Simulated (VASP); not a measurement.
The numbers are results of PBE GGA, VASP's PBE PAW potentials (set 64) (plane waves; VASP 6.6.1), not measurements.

VASP input:

**KPOINTS**
```
K-points
0
gamma
5 5 2
0 0 0
```

File POSCAR:
```
Lu
1
    3.4926390000     0.0000000000     0.0000000000
   -1.7463200000     3.0247140000     0.0000000000
    0.0000000000     0.0000000000    11.2375900000
Lu
4
Direct
 -0.0244230000  -0.0158060000  -0.0004190000
 -0.0085410000  -0.0025410000   0.5064470000
  0.3561310000   0.6721410000   0.2470510000
  0.6768340000   0.3462050000   0.7469200000
```

INCAR:
```
# general
SYSTEM =Lu
PREC   =Accurate
ENCUT  =300
LREAL  =.False.
LASPH  =.True.

# electronic loop
EDIFF  =1E-6
NELM   =100
ALGO   =Normal
LMAXMIX=6

# smearing
ISMEAR =0
SIGMA  =0.1

# functional
GGA    =PE

# ions
ISIF   =2

# output
LWAVE  =.False.
LCHARG =.False.
```

POTCAR, in this order: Lu_3 (PBE.64 set). Program: vasp_std.

The run wrote:

**OSZICAR**
```
       N       E                     dE             d eps       ncg     rms          rms(c)
DAV:   1     0.128701698966E+03    0.12870E+03   -0.13822E+04  2266   0.153E+03
DAV:   2    -0.336449952527E+01   -0.13207E+03   -0.12910E+03  2104   0.964E+02
DAV:   3    -0.155035454032E+02   -0.12139E+02   -0.11530E+02  1992   0.170E+02
DAV:   4    -0.173643173211E+02   -0.18608E+01   -0.17516E+01  2120   0.402E+01
DAV:   5    -0.176382011917E+02   -0.27388E+00   -0.26085E+00  2096   0.865E+00    0.350E+01
DAV:   6    -0.176874321946E+02   -0.49231E-01   -0.16354E+00  2128   0.107E+01    0.209E+01
DAV:   7    -0.188683348857E+02   -0.11809E+01   -0.13826E+01  2016   0.238E+01    0.139E+01
DAV:   8    -0.176455554351E+02    0.12228E+01   -0.46083E+00  2192   0.165E+01    0.267E+00
DAV:   9    -0.176582541742E+02   -0.12699E-01   -0.45167E-01  2176   0.439E+00    0.779E-01
DAV:  10    -0.176597217533E+02   -0.14676E-02   -0.89389E-02  2088   0.212E+00    0.371E-01
DAV:  11    -0.176598770652E+02   -0.15531E-03   -0.15712E-02  1960   0.105E+00    0.199E-01
DAV:  12    -0.176598940770E+02   -0.17012E-04   -0.37770E-03  2080   0.584E-01    0.807E-02
DAV:  13    -0.176599354318E+02   -0.41355E-04   -0.10386E-03  2120   0.343E-01    0.401E-02
DAV:  14    -0.176599476652E+02   -0.12233E-04   -0.28063E-04  1848   0.125E-01    0.133E-02
DAV:  15    -0.176599501807E+02   -0.25155E-05   -0.49434E-05  1744   0.755E-02    0.101E-02
DAV:  16    -0.176599498825E+02    0.29819E-06   -0.88618E-06  1040   0.400E-02
   1 F= -.17659950E+02 E0= -.17643096E+02  d E =-.337083E-01
```

### OUTCAR
```
------------------------ aborting loop because EDIFF is reached ----------------------------------------
  FORCE on cell =-STRESS in cart. coord.  units (eV):
  Direction    XX          YY          ZZ          XY          YZ          ZX
  --------------------------------------------------------------------------------------
  Total       -0.2939447     -0.1812454     -0.3609953      0.0352999     -0.0386544     -0.0753382
  in kB       -3.9670257     -2.4460560     -4.8719283      0.4764014     -0.5216727     -1.0167504
  external PRESSURE =      -3.7616700 kB  Pullay stress =       0.0000000 kB
  volume of cell :      118.72
      direct lattice vectors                 reciprocal lattice vectors
     3.492639000  0.000000000  0.000000000     0.286316450  0.165304932  0.000000000
    -1.746320000  3.024714000  0.000000000     0.000000000  0.330609770  0.000000000
     0.000000000  0.000000000 11.237590000     0.000000000  0.000000000  0.088987051
 POSITION                                       TOTAL-FORCE (eV/Angst)
 -----------------------------------------------------------------------------------
      1.68862      2.97691     11.23288         0.135617      0.098733     -0.168269
      1.72093      3.01703      5.69124         0.089518      0.059597     -0.366761
      0.07006      2.03303      2.77626        -0.143744     -0.063989      0.242178
      1.75935      1.04717      8.39358        -0.081390     -0.094342      0.292852
 -----------------------------------------------------------------------------------
    total drift:                                0.000062      0.000076      0.000229
  FREE ENERGIE OF THE ION-ELECTRON SYSTEM (eV)
  ---------------------------------------------------
  free  energy   TOTEN  =       -17.6599498825 eV

  energy  without entropy=      -17.6262415674  energy(sigma->0) =      -17.64309572
```
(Selected blocks of OUTCAR.)

### OUTCAR
```
 val. band max:        2.7622880349   @ k =  -0.2000   0.2000   0.5000

 cond. band min:       2.7643324328   @ k =   0.0000   0.2000   0.5000


 Fermi energy:         2.7628245433

 k-point     1 :       0.0000    0.0000    0.0000
  band No.  band energies     occupation
      1     -24.3037      2.00000
      2     -24.1014      2.00000
      3     -24.0202      2.00000
      4     -23.9389      2.00000
      5     -23.9372      2.00000
      6     -23.8596      2.00000
      7     -23.8494      2.00000
      8     -23.8425      2.00000
      9     -23.8417      2.00000
     10     -23.7923      2.00000
     11     -23.7899      2.00000
     12     -23.7821      2.00000
     13      -3.2593      2.00000
     14      -1.7410      2.00000
     15      -1.6239      2.00000
     16       0.2758      2.00000
     17       3.1656      0.00000
     18       3.5960      0.00000
     19       3.9908      0.00000
     20       4.8203      0.00000
     21       4.8309      0.00000
     22       4.8970      0.00000

 k-point     2 :       0.2000   -0.0000    0.0000
  band No.  band energies     occupation
      1     -24.2501      2.00000
      2     -24.1215      2.00000
      3     -24.0984      2.00000
      4     -24.0060      2.00000
      5     -23.9693      2.00000
      6     -23.9580      2.00000
      7     -23.9218      2.00000
      8     -23.8889      2.00000
      9     -23.8819      2.00000
     10     -23.8717      2.00000
     11     -23.8096      2.00000
     12     -23.8042      2.00000
     13      -2.3409      2.00000
     14      -0.9293      2.00000
     15      -0.8352      2.00000
     16       1.1915      2.00000
     17       2.6586      1.85940
     18       3.2184      0.00000
     19       3.6604      0.00000
     20       3.7279      0.00000
     21       4.0350      0.00000
     22       4.1012      0.00000

 k-point     3 :       0.0000    0.2000    0.0000
  band No.  band energies     occupation
      1     -24.2511      2.00000
...
```

At this cut-off the stress carries a Pulay error, which pulls relaxed volumes low.

The structure was generated: Lu was put into an ordered model structure, which need not be its known phase. The cell was not relaxed at this level, atoms are displaced from their ideal sites. The k-mesh is coarse (spacing up to 0.42 per Å, 2π included), so the numbers may not be converged in it.
